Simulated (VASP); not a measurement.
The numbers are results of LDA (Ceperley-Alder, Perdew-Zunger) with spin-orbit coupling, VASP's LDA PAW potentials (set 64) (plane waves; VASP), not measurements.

The input files of a VASP run:

KPOINTS_OPT:
```
k-points along high-symmetry lines
8
Line-mode
Reciprocal
  0.000000   0.000000   0.000000 ! GAMMA
  0.500000   0.000000   0.500000 ! X

  0.500000   0.000000   0.500000 ! X
  0.625000   0.250000   0.625000 ! U

  0.375000   0.375000   0.750000 ! K
  0.000000   0.000000   0.000000 ! GAMMA

  0.000000   0.000000   0.000000 ! GAMMA
  0.500000   0.500000   0.500000 ! L

  0.500000   0.500000   0.500000 ! L
  0.500000   0.250000   0.750000 ! W

  0.500000   0.250000   0.750000 ! W
  0.500000   0.000000   0.500000 ! X
```

**INCAR**
```
SYSTEM = Ge
PREC = Accurate
ENCUT = 400
EDIFF = 1E-6
NELM = 100
ALGO = Normal
LREAL = .FALSE.
LASPH = .TRUE.
ISMEAR = 0
SIGMA = 0.05
LMAXMIX = 4
LWAVE = .FALSE.
LCHARG = .FALSE.
LSORBIT = .TRUE.
MAGMOM = 0 0 0 0 0 0
GGA_COMPAT = .FALSE.
```

File POSCAR:
```
Ge
1
   -0.0000000000     2.8072395303     2.8072395303
    2.8072395303     0.0000000000     2.8072395303
    2.8072395303     2.8072395303    -0.0000000000
Ge
2
Direct
  0.0000000000   0.0000000000   0.0000000000
  0.2500000000   0.2500000000   0.2500000000
```

### KPOINTS
```
K-points
0
gamma
  7 7 7
```

POTCAR, in this order: Ge_d (LDA.64 set). Program: vasp_ncl.

Output

### OSZICAR
```
       N       E                     dE             d eps       ncg     rms          rms(c)
DAV:   1     0.229317770220E+03    0.22932E+03   -0.12243E+04  1620   0.374E+03
DAV:   2     0.287764322021E+02   -0.20054E+03   -0.19541E+03  1440   0.724E+02
DAV:   3    -0.866128681879E+01   -0.37438E+02   -0.37056E+02  1564   0.193E+02
DAV:   4    -0.105386731988E+02   -0.18774E+01   -0.18719E+01  1716   0.523E+01
DAV:   5    -0.105739999018E+02   -0.35327E-01   -0.35314E-01  1584   0.763E+00    0.342E+00
DAV:   6    -0.104504094986E+02    0.12359E+00   -0.50970E-02  1548   0.204E+00    0.197E+00
DAV:   7    -0.103873088859E+02    0.63101E-01   -0.96545E-02  1532   0.234E+00    0.297E-01
DAV:   8    -0.103879611341E+02   -0.65225E-03   -0.58779E-03  1596   0.794E-01    0.125E-01
DAV:   9    -0.103881253683E+02   -0.16423E-03   -0.19172E-04  1720   0.225E-01    0.174E-02
DAV:  10    -0.103881280050E+02   -0.26366E-05   -0.20542E-05  1712   0.814E-02    0.774E-03
DAV:  11    -0.103881279654E+02    0.39608E-07   -0.16071E-06  1260   0.225E-02
   1 F= -.10388128E+02 E0= -.10387987E+02  d E =-.282125E-03  mag=    -0.0000    -0.0000     0.0000
       N       E                     dE             ncg
       N       E                     dE             ncg
       N       E                     dE             ncg
```

### OUTCAR
```
------------------------ aborting loop because EDIFF is reached ----------------------------------------
  FORCE on cell =-STRESS in cart. coord.  units (eV):
  Direction    XX          YY          ZZ          XY          YZ          ZX
  --------------------------------------------------------------------------------------
  Total        0.0140329      0.0140329      0.0140329      0.0000000      0.0000000     -0.0000000
  in kB        0.5081459      0.5081459      0.5081459      0.0000000      0.0000000     -0.0000000
  external PRESSURE =       0.5081459 kB  Pullay stress =       0.0000000 kB
  volume of cell :       44.25
      direct lattice vectors                 reciprocal lattice vectors
     0.000000000  2.807239530  2.807239530    -0.178110915  0.178110915  0.178110915
     2.807239530  0.000000000  2.807239530     0.178110915 -0.178110915  0.178110915
     2.807239530  2.807239530  0.000000000     0.178110915  0.178110915 -0.178110915
 POSITION                                       TOTAL-FORCE (eV/Angst)
 -----------------------------------------------------------------------------------
      0.00000      0.00000      0.00000         0.000000      0.000000     -0.000000
      1.40362      1.40362      1.40362        -0.000000     -0.000000      0.000000
 -----------------------------------------------------------------------------------
    total drift:                                0.000000      0.000000      0.000000
  FREE ENERGIE OF THE ION-ELECTRON SYSTEM (eV)
  ---------------------------------------------------
  free  energy   TOTEN  =       -10.3881279654 eV

  energy  without entropy=      -10.3878458408  energy(sigma->0) =      -10.38798690

 Ion:    1  E_soc:     -0.0192426

 Ion:    2  E_soc:     -0.0192426
```
(Selected blocks of OUTCAR.)

**OUTCAR**
```
 val. band max:        5.0561511596   @ k =   0.0000   0.0000   0.0000

 cond. band min:       5.1334894032   @ k =   0.4286   0.0000   0.0000


 Fermi energy:         5.0577849364

 k-point     1 :       0.0000    0.0000    0.0000
  band No.  band energies     occupation
      1     -20.2759      1.00000
      2     -20.2759      1.00000
      3     -20.2759      1.00000
      4     -20.2759      1.00000
      5     -20.2092      1.00000
      6     -20.2092      1.00000
      7     -20.2092      1.00000
      8     -20.2092      1.00000
      9     -19.7800      1.00000
     10     -19.7800      1.00000
     11     -19.6285      1.00000
     12     -19.6285      1.00000
     13     -19.6285      1.00000
     14     -19.6285      1.00000
     15     -19.5828      1.00000
     16     -19.5828      1.00000
     17     -19.5828      1.00000
     18     -19.5828      1.00000
     19     -19.5132      1.00000
     20     -19.5132      1.00000
     21      -8.0261      1.00000
     22      -8.0261      1.00000
     23       4.7498      1.00000
     24       4.7498      1.00000
     25       5.0235      0.83412
     26       5.0235      0.83412
     27       5.0562      0.51843
     28       5.0562      0.51843
     29       5.0562      0.51843
     30       5.0562      0.51843
     31       7.3415      0.00000
     32       7.3415      0.00000
     33       7.5626      0.00000
     34       7.5626      0.00000
     35       7.5626      0.00000
     36       7.5626      0.00000

 k-point     2 :       0.1429    0.0000    0.0000
  band No.  band energies     occupation
      1     -20.2775      1.00000
      2     -20.2775      1.00000
      3     -20.2722      1.00000
      4     -20.2722      1.00000
      5     -20.2127      1.00000
      6     -20.2127      1.00000
      7     -20.2065      1.00000
      8     -20.2065      1.00000
      9     -19.7707      1.00000
     10     -19.7707      1.00000
     11     -19.6436      1.00000
     12     -19.6436      1.00000
...
```

The compound is Ge in the diamond structure. It was relaxed first. The band edges printed in OUTCAR don't mark a gap: the fourfold level at Γ (5.0562 eV, bands 27 to 30) is only partly filled, so Ge has no gap at this level of theory, whereas real germanium is a semiconductor.
